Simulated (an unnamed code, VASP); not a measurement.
## Sb: VASP beside the unnamed code

Wanted: the spread between two codes on one cell, functional and k mesh. The cell is taken from a series of runs on this material, whose earlier steps may have relaxed, scaled, displaced or heated it; both programs get it as it stands.

Main program and level: unnamed code; plane waves, with VASP 6.6.1 beside it; LDA.

### Step 1. The structure

The cell holds 2 atoms: 2 Sb. Cell: a = 3.939 Å, b = 3.939 Å, c = 26.400 Å, α = 90.0°, β = 90.0°, γ = 120.0°. Vacuum lies along c.

As a file:

```
Sb
1.0
     3.93877    0.00000    0.00000
    -1.96939    3.41108    0.00000
     0.00000    0.00000   26.40000
Sb
2
Cartesian
  0.0000 2.2741 12.3761
  1.9694 1.1370 14.0239
```

### Step 2. VASP: single point, LDA

A single point takes one fixed geometry, so differences don't come from the geometry; what else differs is listed under the comparison.

Lines of VASP's logs that name or quote its potential files are left out.

The input, INCAR:

```
PREC = Accurate
ENCUT = 520
EDIFF = 1E-7
ISMEAR = 0
SIGMA = 0.01
LREAL = False
LASPH = True
NELM = 80
ALGO = Normal
ISIF = 2
LWAVE = False
LCHARG = True
LDIPOL = True
IDIPOL = 3
DIPOL = 0.5 0.5 0.500
LELF = True
LVHAR = True
LVACPOTAV = True
NBANDS = 12
```

The input, POSCAR:

```
Sb
1.0
    3.9387743527      0.0000000000      0.0000000000
   -1.9693871764      3.4110786492      0.0000000000
    0.0000000000      0.0000000000     26.4000000000
Sb
2
Direct
    0.3333333333      0.6666666667      0.4687919964
    0.6666666667      0.3333333333      0.5312080036
```

The input, KPOINTS:

```
regular mesh
0
Gamma
  6 6 1
```

The projector-augmented-wave data sets are Sb (LDA family, release 64).

Run with:

```sh
$ mpirun -np 1 vasp_std > vasp.out
```

Numbers of over 12 decimals in the logs are rounded to 6 here.

Output:

```text
[banner, memory and clock lines left out]
POSCAR found type information on POSCAR Sb
 POSCAR found :  1 types and       2 ions
 LDA part: xc-table for (Slater(with rela. corr.)+CA(PZ))
 , standard interpolation
 POSCAR, INCAR and KPOINTS ok, starting setup
 FFT: planning ... GRIDC
 FFT: planning ... GRID_SOFT
 FFT: planning ... GRID
 WAVECAR not read
 entering main loop
N       E                     dE             d eps       ncg     rms          rms(c)
DAV:   1     0.606085431684E+02    0.60609E+02   -0.23608E+03   168   0.497E+02
DAV:   2    -0.278213067204E+01   -0.63391E+02   -0.58676E+02   260   0.836E+01
DAV:   3    -0.902078354899E+01   -0.62387E+01   -0.62153E+01   228   0.343E+01
DAV:   4    -0.917552998538E+01   -0.15475E+00   -0.15470E+00   200   0.672E+00
DAV:   5    -0.918164462365E+01   -0.61146E-02   -0.61144E-02   232   0.160E+00    0.349E+00
DAV:   6    -0.912189143838E+01    0.59753E-01   -0.30953E-02   200   0.793E-01    0.205E+00
DAV:   7    -0.908918785215E+01    0.32704E-01   -0.54277E-02   200   0.994E-01    0.138E-01
DAV:   8    -0.908907607676E+01    0.11178E-03   -0.20607E-03   228   0.258E-01    0.588E-02
DAV:   9    -0.908916262993E+01   -0.86553E-04   -0.23440E-04   216   0.732E-02    0.213E-02
DAV:  10    -0.908928954118E+01   -0.12691E-03   -0.48895E-05   208   0.278E-02    0.115E-02
DAV:  11    -0.908951149863E+01   -0.22196E-03   -0.16735E-04   188   0.403E-02    0.792E-03
DAV:  12    -0.908969348524E+01   -0.18199E-03   -0.29064E-05   200   0.164E-02    0.481E-03
DAV:  13    -0.908977915680E+01   -0.85672E-04   -0.59277E-06   208   0.751E-03    0.217E-03
DAV:  14    -0.908983912230E+01   -0.59966E-04   -0.32230E-06   212   0.454E-03    0.152E-03
DAV:  15    -0.908985782708E+01   -0.18705E-04   -0.12083E-06   220   0.246E-03    0.611E-04
DAV:  16    -0.908987179626E+01   -0.13969E-04   -0.47290E-07   208   0.169E-03    0.527E-04
DAV:  17    -0.908987817052E+01   -0.63743E-05   -0.23616E-07   188   0.117E-03    0.110E-04
DAV:  18    -0.908987887976E+01   -0.70924E-06   -0.68720E-09   204   0.273E-04    0.781E-05
DAV:  19    -0.908988005077E+01   -0.11710E-05   -0.37345E-08   188   0.348E-04    0.268E-05
DAV:  20    -0.908988014567E+01   -0.94897E-07   -0.67650E-10   184   0.692E-05
   1 F= -.90898801E+01 E0= -.90898801E+01  d E =-.173208E-50
```

Parts of OUTCAR (step 2):

```text
 ion  position               nearest neighbor table
   1  0.333  0.667  0.469-   2 2.81   2 2.81   2 2.81
   2  0.667  0.333  0.531-   1 2.81   1 2.81   1 2.81

----------------------------------------------------------------------------------------

  volume of cell :     354.6964

  direct lattice vectors                    reciprocal lattice vectors
     3.938774353  0.000000000  0.000000000     0.253886085  0.146581200  0.000000000
    -1.969387176  3.411078649  0.000000000     0.000000000  0.293162399  0.000000000
     0.000000000  0.000000000 26.400000000     0.000000000  0.000000000  0.037878788

 Following reciprocal coordinates:
            Coordinates               Weight
  0.000000  0.000000  0.000000      1.000000
  0.166667  0.000000  0.000000      6.000000
  0.333333  0.000000  0.000000      6.000000
  0.500000 -0.000000  0.000000      3.000000
  0.166667  0.166667  0.000000      6.000000
  0.333333  0.166667  0.000000     12.000000
  0.333333  0.333333  0.000000      2.000000
   k-points           NKPTS =      7   k-points in BZ     NKDIM =      7   number of bands    NBANDS=     12
   number of dos      NEDOS =    301   number of ions     NIONS =      2
   total plane-waves  NPLWV = 176400
   dimension x,y,z NGX =    30 NGY =   30 NGZ =  196
   dimension x,y,z NGXF=    60 NGYF=   60 NGZF=  392
   ions per type =               2
   NGX,Y,Z   is equivalent  to a cutoff of  12.66, 12.66, 12.34 a.u.
   NGXF,Y,Z  is equivalent  to a cutoff of  25.32, 25.32, 24.69 a.u.
 SYSTEM =  unknown system
   PREC   = accura    normal or accurate (medium, high low for compatibility)
   ISTART =      0    job   : 0-new  1-cont  2-samecut
   ICHARG =      2    charge: 1-file 2-atom 10-const
   ISPIN  =      1    spin polarized calculation?
   LNONCOLLINEAR =      F non collinear calculations
   LSORBIT =      F    spin-orbit coupling
   LASPH  =      T    aspherical Exc in radial PAW
   ENCUT  =  520.0 eV  38.22 Ry    6.18 a.u.   7.32  7.32 49.09*2*pi/ulx,y,z
   NELM   =     80;   NELMIN=  2; NELMDL= -5     # of ELM steps
   EDIFF  = 0.1E-06   stopping-criterion for ELM
   LREAL  =      F    real-space projection
   EDIFFG = 0.1E-05   stopping-criterion for IOM
   NSW    =      0    number of steps for IOM
   IBRION =     -1    ionic relax: 0-MD 1-quasi-New 2-CG
   NFREE  =      0    steps in history (QN), initial steepest desc. (CG)
   ISIF   =      2    stress and relaxation
   ISYM   =      2    0-nonsym 1-usesym 2-fastsym
   POTIM  = 0.5000    time-step for ionic-motion
   TEBEG  =    0.0;   TEEND  =   0.0 temperature during run
   PSTRESS=    0.0 pullay stress
   NELECT =      10.0000    total number of electrons
   NUPDOWN=      -1.0000    fix difference up-down
   EMIN   =  10.00;   EMAX   =-10.00  energy-range for DOS
   EFERMI =   0.00;   METHOD = LEGACY
   ISMEAR =     0;   SIGMA  =   0.01  broadening in eV -4-tet -1-fermi 0-gaus
   EFERMI_NEDOS =   21; number of points for ismear=-14 and -15
   IALGO  =     38    algorithm
   IMIX   =      4    mixing-type and parameters
     AMIX     =   0.40;   BMIX     =  1.00
     AMIX_MAG =   1.60;   BMIX_MAG =  1.00
  volume/ion in A,a.u.               =     177.35      1196.80
  Fermi-wavevector in a.u.,A,eV,Ry     =   0.498260  0.941575  3.377822  0.248263
  Thomas-Fermi vector in A             =   1.505157
   LORBIT       =      0    0 simple, 1 ext, 2 COOP (PROOUT), +10 PAW based schemes
   GGA     = CA    functional components
   LHFCALC =     F    Hartree Fock is set to
   AEXX    =    0.0000 exact exchange contribution
   IVDW    =     0    specifies the selected vdW correction
[...]
NGX is ok and might be reduce to    30
   NGX = 15   NGY = 15   NGZ = 99

 number of electron      10.0000001 magnetization

 dipolmoment           0.000000      0.000000     -0.000000 electrons x Angstroem

 Free energy of the ion-electron system (eV)
  ---------------------------------------------------
  PAW double counting   =       658.71762806     -551.91996048
  entropy T*S    EENTRO =        -0.00000000
  ext. energy  EPLUGINS =         0.00000000
  ---------------------------------------------------
  free energy    TOTEN  =        -9.08988015 eV

  energy without entropy =       -9.08988015  energy(sigma->0) =       -9.08988015

 E-fermi :  -2.6771

 val. band max:       -2.7813959562   @ k =   0.0000   0.0000   0.0000
 cond. band min:      -1.8782152561   @ k =   0.3333   0.0000   0.0000
 fundamental gap:      0.9031807000
 Fermi energy:        -2.6770817870

 k-point     1 :       0.0000    0.0000    0.0000
  band No.  band energies     occupation
      1     -14.9913      2.00000
      2      -9.5907      2.00000
      3      -3.9804      2.00000
      4      -2.7814      2.00000
      5      -2.7814      2.00000
      6      -1.0008      0.00000
      7       0.0601      0.00000
      8       0.0601      0.00000
      9       1.2959      0.00000
     10       1.6800      0.00000
     11       2.1381      0.00000
     12       2.4069      0.00000

 k-point     2 :       0.1667    0.0000    0.0000
  band No.  band energies     occupation
      1     -14.6565      2.00000
      2      -9.5193      2.00000
      3      -4.9137      2.00000
      4      -3.8022      2.00000
      5      -3.4390      2.00000
      6      -1.1113      0.00000
      7       0.5934      0.00000
      8       0.6385      0.00000
      9       1.7033      0.00000
     10       2.0456      0.00000
     11       2.4806      0.00000
     12       2.7604      0.00000

 k-point     3 :       0.3333    0.0000    0.0000
  band No.  band energies     occupation
      1     -13.7052      2.00000
      2      -9.9782      2.00000
      3      -6.4521      2.00000
      4      -4.2851      2.00000
      5      -3.9695      2.00000
      6      -1.8782      0.00000
      7       0.0363      0.00000
      8       0.8044      0.00000
      9       2.3811      0.00000
     10       2.5460      0.00000
     11       3.3482      0.00000
     12       3.6879      0.00000

------------------------ aborting loop because EDIFF is reached ----------------------------------------

 vacuum level on the upper side and lower side of the slab       (xc-potential included)        -0.116        -0.116

  FORCE on cell =-STRESS in cart. coord.  units (eV):
  Direction    XX          YY          ZZ          XY          YZ          ZX
  --------------------------------------------------------------------------------------
  augment   -35.73561   -35.73561   -36.19851     0.00000    -0.00000     0.00000
  -------------------------------------------------------------------------------------
  Total        0.9258067      0.9258067      0.2662395     -0.0000000      0.0000000      0.0000000
  in kB        4.1819048      4.1819048      1.2026143     -0.0000000      0.0000000      0.0000000
  external PRESSURE =       3.1888079 kB  Pullay stress =       0.0000000 kB

 VOLUME and BASIS-vectors are now :
 -----------------------------------------------------------------------------
  energy-cutoff  :      520.00
  volume of cell :      354.70
      direct lattice vectors                 reciprocal lattice vectors
     3.938774353  0.000000000  0.000000000     0.253886085  0.146581200  0.000000000
    -1.969387176  3.411078649  0.000000000     0.000000000  0.293162399  0.000000000
     0.000000000  0.000000000 26.400000000     0.000000000  0.000000000  0.037878788

 POSITION                                       TOTAL-FORCE (eV/Angst)
 -----------------------------------------------------------------------------------
     -0.00000      2.27405     12.37611        -0.000000     -0.000000     -0.162828
      1.96939      1.13703     14.02389         0.000000      0.000000      0.162828
 -----------------------------------------------------------------------------------
    total drift:                                0.000000     -0.000000     -0.000000

  FREE ENERGIE OF THE ION-ELECTRON SYSTEM (eV)
  ---------------------------------------------------
  free  energy   TOTEN  =        -9.0898801457 eV

  energy  without entropy=       -9.0898801457  energy(sigma->0) =       -9.08988015

 vacuum level on the upper side and lower side of the slab         1.958         1.958

[... 4 further parts left out ...]
```

### Step 3. The unnamed code: single point, LDA

The unnamed code runs on its default PAW (the set named soft_2) files.

The same cell, functional (in two slightly different forms) and mesh now go to the unnamed code, which takes its cutoff from its data sets.

The input, input.yaml:

```yaml
crystal:
  lattice:
    - [3.9387743527, 0.0, 0.0]
    - [-1.9693871764, 3.4110786492, 0.0]
    - [0.0, 0.0, 26.4]
  atoms:
    - { symbol: Sb, position: [0.3333333333, 0.6666666667, 0.4687919964] }
    - { symbol: Sb, position: [0.6666666667, 0.3333333333, 0.5312080036] }
  periodic: [true, true, false]
kpoints:
  mp_grid: { grid: [6, 6, 1] }
hamiltonian:
  xc: lda
scf:
  occupations: { method: fixed }
  n_extra_bands: 173
output:
  wannier:
    kmesh: [12, 12, 1]
    projections: [{ species: Sb, l: s, shell: 5 }, { species: Sb, l: p, shell: 5 }]
    minimise: false
    seedname: w
    disentanglement: { window: [-17.05, 1.11], frozen_window: [-17.05, -1.89] }
```

Run with:

```sh
$ dft run input.yaml --threads 16 --pin off --max-ram 29491MiB --backend cpu --events-out ev --progress --plain --runs-dir out
```

Output:

```text
scf.n_extra_bands = 173 over 15 filled bands (N_el = 30.0): the run solves 188 bands
Engine: dft, x86_64-unknown-linux-gnu
Pseudopotentials: kind: paw
Pseudopotential: Sb, paw, valence charge 15, recommended cutoff 420 eV (normal), Sb.paw
Functional definition: SPW92
  exchange = slater_x
  correlation = pw_c
Crystal: 2 atoms, lattice volume = 354.696 Å³
Basis set: ecut = 420 eV, 7073 PW (Γ)
Bands: 188, of which v1, the nominal top of the filled ones, is band 15 counted from 1 (14 counted from 0)
Symmetry: 12 space group operations
Space group: P-3m1 (ITA 164), of the structure as read, at distance tolerance 7.1e-5 Å
k-points: 7 of 36
Non-local potential: Sb, projectors of the file, l = 0: 2, l = 1: 2, l = 2: 2, l = 3: 2
PAW form: soft (Blöchl's): semilocal exchange-correlation on the pseudo side does not see the compensation charge
PAW frozen core: Sb, regenerated for the run's functional, and the local potential with it (the file was generated under x = pbe(κ = 0.804, μ = 0.219515), c = pbe(β = 0.066725))
PAW one-centre angular grid: Sb, 590 points (default); XC on 64 Gauss nodes
Initial density: superposition of atomic densities (neutral atoms: chi_scale 0, normalization atom), corrected by the library's trained network
Initial wavefunctions: pseudopotential atomic-orbital guess
Functional: x = slater, c = lda
SCF iter   1: F=—  HF=-12671.132231 eV  |F-HF|=—  |Δ(HF+E_count)|=         —  Δρ=2.63e-3  dr2=1.67e-2  ethr=1.77e-3  ⟨swp⟩=4.6  Hψ=4597  notcnv=0  defer=1182
preconditioner: auto → none  [insulator: Δε(μ)=0.935 eV  Ē_g=29.988 eV  n_scr=14 (ndim 8)  ℏωp=6.2 eV  f_vac=0.771  ε∞_Penn≈1.0]
SCF iter   2: F=—  HF=-12671.125575 eV  |F-HF|=—  |Δ(HF+E_count)|=   6.66e-3  Δρ=1.11e-3  dr2=1.76e-3  ethr=5.56e-5  ⟨swp⟩=2.6  Hψ=1592  notcnv=0  defer=1195
SCF iter   3: F=—  HF=-12671.125789 eV  |F-HF|=—  |Δ(HF+E_count)|=   2.14e-4  Δρ=2.83e-4  dr2=2.73e-4  ethr=5.87e-6  ⟨swp⟩=2.0  Hψ=263  notcnv=0  defer=1195
SCF iter   4: F=—  HF=-12671.125827 eV  |F-HF|=—  |Δ(HF+E_count)|=   3.74e-5  Δρ=6.49e-5  dr2=2.03e-5  ethr=9.11e-7  ⟨swp⟩=3.7  Hψ=278  notcnv=0  defer=1195
SCF iter   5: F=—  HF=-12671.125844 eV  |F-HF|=—  |Δ(HF+E_count)|=   1.77e-5  Δρ=1.36e-5  dr2=6.79e-7  ethr=6.78e-8  ⟨swp⟩=2.7  Hψ=875  notcnv=0  defer=1195
SCF iter   6: F=-12671.125845 eV  HF=-12671.125845 eV  |F-HF|=1.15e-8  |Δ(HF+E_count)|=   4.31e-7  Δρ=1.95e-6  dr2=1.06e-8  ethr=3.33e-10  ⟨swp⟩=23.6  Hψ=17986  notcnv=0
SCF 1 converged in 6 iterations: F = -12671.125845 eV  dr2 = 1.06e-8
  greatest PAW one-centre occupation: 0.998 electrons in one spin orbital (limit 2), on the Sb atom at site 1 (counted from 0), in its partial waves of l = 2
NSCF: frozen V_eff on 22 k-points
the Wannier pass solved 22 of the 144 points of its mesh, and has the states at the others by symmetry: states obtained by the crystal's operations at points that were solved too leave a residual of 7.60e-13 eV (read by the count's bands and the next), within 1.11e-5 eV
SCF converged after 6 iterations
Free energy (F): -12671.125845 eV
Harris-Foulkes:  -12671.125845 eV  (|F-HF|=1.15e-8)
Internal energy: -12671.125845 eV  (E = F + TS)
E sigma→0 (E₀):  -12671.125845 eV
Fermi energy:    -4.677256 eV
--- Per-component energies (eV) ---
  E_band       = -763.292274
  E_kinetic    = 417.518508
  E_local      = -36520.680993  (includes V_loc(G=0)·N_el)
  E_nonlocal   = 733.083640
  E_hartree    = 17895.947852
  E_xc         = -275.427737
  E_vxc        = -194.232062  (∫ρ·V_xc dr)
  E_paw        = -8853.392192  (= ΣΔE_a)
  E_vpaw       = -990.875128  (= ΣTr[D̂ρ^β])
  E_aug_tail   = -0.000004  (compensation charges beyond the density's cutoff)
  E_ewald      = 13930.707434
  E_core_change = 1.117647  (= ΣΔE_core)
  E_smearing   = -0.000000  (= −TS)
  E_closure    = 0.000000  (closes the sum)
  Σ components = -12671.125845   (vs F -12671.125845, Δ=0.00e0)
--- Band table (eV; the first three rows and the last of 7) ---
  k-point 0: bands = [... 11 lower, -11.5875, -5.9293, -4.6773, -4.6773, -2.8986, -1.8479 (-1.8479°), -1.8479 (-1.8479°), -0.6268 (-0.6297°), ... 169 higher]
  k-point 1: bands = [... 11 lower, -11.5158, -6.7990, -5.7556, -5.3322, -3.0252, -1.3292, -1.2909, -0.2116, ... 169 higher]
  k-point 2: bands = [... 11 lower, -11.9436, -8.3613, -6.1753, -5.9305, -3.7891, -1.8604, -1.1295, 0.4696, ... 169 higher]
  k-point 6: bands = [... 11 lower, -13.6621, -8.8686, -6.9654, -6.9654, -3.7723, -1.3420, -1.3420, 1.6364, ... 169 higher]
  ° read free of the cell's end (the report's vacuum.weakly_bound_levels)
```

The job ended after 18 s (16 threads of Intel Xeon 6975P-C (Granite Rapids), shared host; peak memory 4.6 GiB).

### Step 4. Side by side

Known differences besides the potentials themselves: the two LDA forms differ slightly; fixed occupations in the unnamed code, narrow Gaussian smearing in VASP; the unnamed code cuts the interaction across the vacuum, VASP repeats the sheet with a dipole correction (LDIPOL); the data sets hold 30 valence electrons in the unnamed code (on its default PAW (the set named soft_2) files) and 10 in VASP; the cutoff is 420 eV in the unnamed code and 520 eV in VASP; VASP's log shows a relativistic correction to its local exchange, the unnamed code's none. Total energies have different zeros and are not compared.

The two programs side by side:

```tsv
quantity	unnamed code	VASP	difference
gap on the k mesh (eV)	0.888	0.903	-0.015
```

A gap on the mesh is an upper bound, since the band edges may lie between its points. Where the cell holds vacuum, a pressure given here is an average over it and none of the material.

### Step 5. Outcome

| Property | Result |
| --- | --- |
| difference in gap on the k mesh (single point, LDA) | -0.015 eV |

The difference in gap on the k mesh is -0.015 eV (single point, LDA), within the 0.08 eV picked in this series as the mark of a large difference. The data sets hold unlike numbers of valence electrons (30 in the unnamed code and 10 in VASP), so part of the differences may come from the potentials. Such differences can come from data sets, numerical settings and the points named under the comparisons, not from the functional's error against experiment.

[Lines on the potential files, build, host, timing and source positions are cut from VASP's logs without a mark.]

[Logs are printed without paths, hosts, clocks, repeated set-up lines and the standing remarks that a program may print on its own settings, such as how far it seeks lower states.]

[Hosts, paths, dates, database ids (printed as entryN), source tags and the programs' standing remarks are cut or masked in the printed files.]

[VASP runs that did not converge can be left out without a line of their own.]
